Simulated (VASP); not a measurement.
# Li₂S: band edges against strain on one scale

Li₂S, interface, 48 atoms in the cell. PBE, strained superlattice; PAW potentials S, Li_sv (PBE set).

Units of each material: 4; Strain of each half: 0.01.

## Input

INCAR.step1:
```
SYSTEM = Li2S
PREC = Accurate
ENCUT = 750
EDIFF = 1E-7
ISMEAR = 0
SIGMA = 0.05
ALGO = Normal
LREAL = .False.
LASPH = .True.
NELM = 100
LWAVE = .False.
LCHARG = .False.
IBRION = 2
NSW = 30
ISIF = 3
EDIFFG = -0.005
KPAR = 4
```

INCAR.step2:
```
SYSTEM = Li2S
PREC = Accurate
ENCUT = 630
EDIFF = 1E-6
ISMEAR = 0
SIGMA = 0.05
ALGO = Normal
LREAL = .False.
LASPH = .True.
NELM = 100
LWAVE = .False.
LCHARG = .False.
LVHAR = .True.
KPAR = 4
```

INCAR.step4, as INCAR.step2 but for:
```
+ NCORE = 2
```

KPOINTS.step1:
```
k-points
0
Gamma
  7 7 7
```

KPOINTS.step2:
```
k-points
0
Gamma
  4 6 6
```

KPOINTS.step4:
```
k-points
0
Gamma
  4 6 1
```

POSCAR.step1:
```
Li2S
1.0
    0.0000000000      2.8445000000      2.8445000000
    2.8445000000      0.0000000000      2.8445000000
    2.8445000000      2.8445000000      0.0000000000
S Li
1 2
Direct
    0.0000000000      0.0000000000      0.0000000000
    0.7500000000      0.7500000000      0.7500000000
    0.2500000000      0.2500000000      0.2500000000
```

POSCAR.step2:
```
Li2S
1.0
    5.6994877144      0.0000000000      0.0000000000
    0.0000000000      4.0301464121      0.0000000000
    0.0000000000      0.0000000000      3.9898449480
S Li
2 4
Direct
    0.0000000000      0.0000000000      0.0000000000
    0.5000000000      0.5000000000      0.5000000000
    0.2500000000      0.5000000000      0.0000000000
    0.7500000000      0.5000000000      0.0000000000
    0.7500000000      0.0000000000      0.5000000000
    0.2500000000      0.0000000000      0.5000000000
```

POSCAR.step3:
```
Li2S
1.0
    5.6994877144      0.0000000000      0.0000000000
    0.0000000000      4.0301464121      0.0000000000
    0.0000000000      0.0000000000      4.0704478762
S Li
2 4
Direct
    0.0000000000      0.0000000000      0.0000000000
    0.5000000000      0.5000000000      0.5000000000
    0.2500000000      0.5000000000      0.0000000000
    0.7500000000      0.5000000000      0.0000000000
    0.7500000000      0.0000000000      0.5000000000
    0.2500000000      0.0000000000      0.5000000000
```

POSCAR.step4:
```
Li2S
1.0
    5.6994877144      0.0000000000      0.0000000000
    0.0000000000      4.0301464121      0.0000000000
    0.0000000000      0.0000000000     32.2411712968
S Li
16 32
Direct
    0.0000000000      0.0000000000      0.0000000000
    0.5000000000      0.5000000000      0.0618750000
    0.0000000000      0.0000000000      0.1237500000
    0.5000000000      0.5000000000      0.1856250000
    0.0000000000      0.0000000000      0.2475000000
    0.5000000000      0.5000000000      0.3093750000
    0.0000000000      0.0000000000      0.3712500000
    0.5000000000      0.5000000000      0.4331250000
    0.0000000000      0.0000000000      0.4950000000
    0.5000000000      0.5000000000      0.5581250000
    0.0000000000      0.0000000000      0.6212500000
    0.5000000000      0.5000000000      0.6843750000
    0.0000000000      0.0000000000      0.7475000000
    0.5000000000      0.5000000000      0.8106250000
    0.0000000000      0.0000000000      0.8737500000
    0.5000000000      0.5000000000      0.9368750000
    0.2500000000      0.5000000000      0.0000000000
    0.7500000000      0.5000000000      0.0000000000
    0.7500000000      0.0000000000      0.0618750000
    0.2500000000      0.0000000000      0.0618750000
    0.2500000000      0.5000000000      0.1237500000
    0.7500000000      0.5000000000      0.1237500000
    0.7500000000      0.0000000000      0.1856250000
    0.2500000000      0.0000000000      0.1856250000
    0.2500000000      0.5000000000      0.2475000000
    0.7500000000      0.5000000000      0.2475000000
    0.7500000000      0.0000000000      0.3093750000
    0.2500000000      0.0000000000      0.3093750000
    0.2500000000      0.5000000000      0.3712500000
    0.7500000000      0.5000000000      0.3712500000
    0.7500000000      0.0000000000      0.4331250000
    0.2500000000      0.0000000000      0.4331250000
    0.2500000000      0.5000000000      0.4950000000
    0.7500000000      0.5000000000      0.4950000000
    0.7500000000      0.0000000000      0.5581250000
    0.2500000000      0.0000000000      0.5581250000
    0.2500000000      0.5000000000      0.6212500000
    0.7500000000      0.5000000000      0.6212500000
    0.7500000000      0.0000000000      0.6843750000
    0.2500000000      0.0000000000      0.6843750000
    0.2500000000      0.5000000000      0.7475000000
    0.7500000000      0.5000000000      0.7475000000
    0.7500000000      0.0000000000      0.8106250000
    0.2500000000      0.0000000000      0.8106250000
    0.2500000000      0.5000000000      0.8737500000
    0.7500000000      0.5000000000      0.8737500000
    0.7500000000      0.0000000000      0.9368750000
    0.2500000000      0.0000000000      0.9368750000
```

Commands (each step's output is kept before the next begins):
```
cat potpaw_PBE.64/S/POTCAR potpaw_PBE.64/Li_sv/POTCAR > POTCAR
cp INCAR.step1 INCAR
cp KPOINTS.step1 KPOINTS
cp POSCAR.step1 POSCAR
mpirun -np 8 vasp_std > vasp.out
rm WAVECAR CHG
cp INCAR.step2 INCAR
cp KPOINTS.step2 KPOINTS
cp POSCAR.step2 POSCAR
mpirun -np 8 vasp_std > vasp.out
rm WAVECAR CHG
cp POSCAR.step3 POSCAR
mpirun -np 8 vasp_std > vasp.out
rm WAVECAR CHG
cp INCAR.step4 INCAR
cp KPOINTS.step4 KPOINTS
cp POSCAR.step4 POSCAR
mpirun -np 8 vasp_std > vasp.out
```

## Result

- Valence top per relative strain along the stack (eV): 0.79
- Conduction bottom per relative strain (eV): 1.53
- Valence top by core potentials (eV): 0.79

Limits: the edges are the highest filled and the lowest empty level on the mesh run, without spin-orbit coupling; the atoms keep their relative places in the strained layers; where strain splits an edge, another branch can lead in the pressed half than in the stretched one.

VASP 6.6.1 took 606 s on 8 cores (Intel Xeon 6975P-C (Granite Rapids)), a shared host.
